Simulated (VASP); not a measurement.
Calculation: r2SCAN meta-GGA, VASP's PBE PAW potentials (set 64) (plane waves; VASP).

Gaps are without spin-orbit coupling.

```yaml
volume_per_atom: 12.99 Å³/atom
band gap (over mesh and band path): 4.04 eV
smallest direct gap (over mesh and band path): 4.25 eV
```

Q: Which relaxed crystal gives these values?
A. Na2Te, Fm-3m (225)
B. Si, Cmcm (63)
C. Ca2H3Br, P-3m1 (164)
D. SnF4, I4/mmm (139)

A: D, SnF4, I4/mmm (139)
